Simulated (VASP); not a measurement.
Computed with PBE GGA, VASP's PBE PAW potentials (set 64) (plane waves; VASP).

VASP ran on this input.

INCAR:
```
GGA=PE
PREC=Normal
EDIFF=1E-5   # SCF stop (eV)
ENCUT=400
LMAXMIX=4
LREAL=Auto
IBRION=2   # conjugate gradients
ALGO=Normal
NELMIN=4
EDIFFG=-0.03   # ionic stop
LWAVE=.True.
SIGMA=0.1
ISIF=2   # forces and stress, cell fixed
SYMPREC=1E-4
LASPH=.True.   # aspherical one-centre terms
SYSTEM=Ag, (111) planes slid
ISMEAR=1   # Methfessel-Paxton
NELM=100
NSW=0
LCHARG=.False.
```

**KPOINTS**
```
kpoints
0
G
14 14 2
```

File POSCAR:
```
Ag, (111) planes slid
2.8920670
  1.0000000000   0.0000000000   0.0000000000
 -0.4999998271   0.8660252339   0.0000000000
 -0.3125000216  -0.1804218229   7.3484684138
Ag
9
Direct
  0.0000420000   0.0000210000   0.0001000000
  0.7130050000   0.3565020000   0.1112110000
  0.4259680000   0.7129840000   0.2223220000
  1.1389310000   0.0694650000   0.3334330000
  0.8518940000   0.4259470000   0.4445440000
  0.5648560000   0.7824280000   0.5556560000
  1.2778190000   0.1389100000   0.6667670000
  0.9907820000   0.4953910000   0.7778780000
  0.7037450000   0.8518730000   0.8889890000
```

POTCAR, in this order: Ag (PBE.64 set). Program: vasp_std.

Output of the run:

OSZICAR:
```
       N       E                     dE             d eps       ncg     rms          rms(c)
DAV:   1     0.620114051243E+03    0.62011E+03   -0.43649E+04 13564   0.135E+03
DAV:   2    -0.846553384181E+01   -0.62858E+03   -0.59880E+03 13711   0.340E+02
DAV:   3    -0.261096698697E+02   -0.17644E+02   -0.17393E+02 14710   0.615E+01
DAV:   4    -0.262441839096E+02   -0.13451E+00   -0.13427E+00 14386   0.506E+00
DAV:   5    -0.262452953524E+02   -0.11114E-02   -0.11114E-02 14438   0.496E-01    0.159E+01
DAV:   6    -0.240771751184E+02    0.21681E+01   -0.76051E+00 13990   0.160E+01    0.103E+01
DAV:   7    -0.240198892167E+02    0.57286E-01   -0.35233E-01 14488   0.615E+00    0.527E+00
DAV:   8    -0.245459109512E+02   -0.52602E+00   -0.45861E+00 15367   0.246E+01    0.295E+00
DAV:   9    -0.239726654891E+02    0.57325E+00   -0.26782E+00 16816   0.168E+01    0.281E-01
DAV:  10    -0.239759048919E+02   -0.32394E-02   -0.44894E-02 14191   0.122E+00    0.173E-01
DAV:  11    -0.239758432117E+02    0.61680E-04   -0.11396E-03 14274   0.223E-01    0.950E-02
DAV:  12    -0.239758474535E+02   -0.42418E-05   -0.67663E-04 14715   0.203E-01    0.383E-02
DAV:  13    -0.239758287864E+02    0.18667E-04   -0.55124E-05 14054   0.561E-02    0.116E-02
DAV:  14    -0.239758280129E+02    0.77357E-06   -0.10288E-05  7476   0.220E-02
   1 F= -.23975828E+02 E0= -.23976022E+02  d E =0.582647E-03
```

**OUTCAR**
```
------------------------ aborting loop because EDIFF is reached ----------------------------------------
  FORCE on cell =-STRESS in cart. coord.  units (eV):
  Direction    XX          YY          ZZ          XY          YZ          ZX
  --------------------------------------------------------------------------------------
  Total        3.9938375      3.6346403      7.5237354      0.3110732      0.6926613      1.1997286
  in kB       41.5669865     37.8285410     78.3053919      3.2375821      7.2090668     12.4865129
  external PRESSURE =      52.5669731 kB  Pullay stress =       0.0000000 kB
  volume of cell :      153.94
      direct lattice vectors                 reciprocal lattice vectors
     2.892067000  0.000000000  0.000000000     0.345773455  0.199632368  0.019605752
    -1.446033000  2.504603000  0.000000000     0.000000000  0.399264874  0.009802872
    -0.903771000 -0.521792000 21.252263000     0.000000000  0.000000000  0.047053813
 POSITION                                       TOTAL-FORCE (eV/Angst)
 -----------------------------------------------------------------------------------
      0.00000      0.00000      0.00213         0.565199      0.326317      1.750169
      1.44604      0.83487      2.36349        -0.003782     -0.002184      0.032563
      0.00000      1.66974      4.72485         0.000800      0.000462      0.007424
      0.00000     -0.00000      7.08621         0.001471      0.000850     -0.002025
      1.44604      0.83487      9.44757        -0.000000     -0.000000      0.000000
     -0.00000      1.66973     11.80895        -0.001471     -0.000850      0.002025
     -0.00000      0.00000     14.17031        -0.000800     -0.000462     -0.007424
      1.44603      0.83487     16.53167         0.003782      0.002184     -0.032563
     -0.00000      1.66974     18.89303        -0.565199     -0.326317     -1.750169
 -----------------------------------------------------------------------------------
    total drift:                                0.000628      0.000330      0.003388
  FREE ENERGIE OF THE ION-ELECTRON SYSTEM (eV)
  ---------------------------------------------------
  free  energy   TOTEN  =       -23.9758280129 eV

  energy  without entropy=      -23.9764106598  energy(sigma->0) =      -23.97602223
```
(Selected blocks of OUTCAR.)

The cell is a supercell, built from Ag (fcc).
